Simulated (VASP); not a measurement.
Method: LDA (Ceperley-Alder, Perdew-Zunger), VASP's LDA PAW potentials (set 64) (plane waves; VASP).

The input files of a VASP run:

File KPOINTS:
```
Automatic mesh
0
Gamma
11 11 6
0 0 0
```

**POSCAR**
```
TiS2
1
    1.6216737381    -2.8088216410     0.0000000000
    1.6216737381     2.8088216410     0.0000000000
    0.0000000000     0.0000000000     5.3245751243
Ti S
1 2
Direct
  0.0000000000   0.0000000000   0.0000000000
  0.3333330000   0.6666670000   0.2620471397
  0.6666670000   0.3333330000   0.7379528603
```

**INCAR**
```
SYSTEM = TiS2
PREC = Accurate
ENCUT = 520
EDIFF = 1E-7
NELM = 100
ALGO = Normal
LREAL = .FALSE.
LASPH = .TRUE.
ISMEAR = 1
SIGMA = 0.1
LMAXMIX = 4
LWAVE = .FALSE.
LCHARG = .FALSE.
ISIF = 4
IBRION = 2
NSW = 30
EDIFFG = -0.01
```

POTCAR, in this order: Ti_sv S (LDA.64 set). Program: vasp_std.

Problem. What does the run give for the energy per atom (σ→0), band gap (on the k-mesh)?

Solution. 
| Property | Result |
|---|---|
| energy per atom (σ→0) | -7.331 eV/atom |
| band gap (on the k-mesh) | none (metal, semimetal or under 0.01 eV) |

### OSZICAR
```
...
DAV:   2    -0.219962657958E+02    0.14372E-02   -0.49801E-02  3064   0.174E+00    0.404E-01
DAV:   3    -0.219943073707E+02    0.19584E-02   -0.17908E-02  3632   0.107E+00    0.158E-01
DAV:   4    -0.219937599918E+02    0.54738E-03   -0.21908E-03  3400   0.353E-01    0.544E-02
DAV:   5    -0.219937426963E+02    0.17295E-04   -0.16025E-04  2960   0.108E-01    0.230E-02
DAV:   6    -0.219937411878E+02    0.15086E-05   -0.16293E-05  3552   0.365E-02    0.738E-03
DAV:   7    -0.219937403697E+02    0.81803E-06   -0.35134E-06  3080   0.165E-02    0.239E-03
DAV:   8    -0.219937403480E+02    0.21737E-07   -0.27158E-07  2800   0.453E-03
   5 F= -.21993740E+02 E0= -.21993788E+02  d E =-.442214E-02
```

The compound is TiS2 in the 1T layered structure. This cell is one point of a volume scan, at 0.94 of the reference volume. Symmetry was kept, so distortions that lower it aren't found.
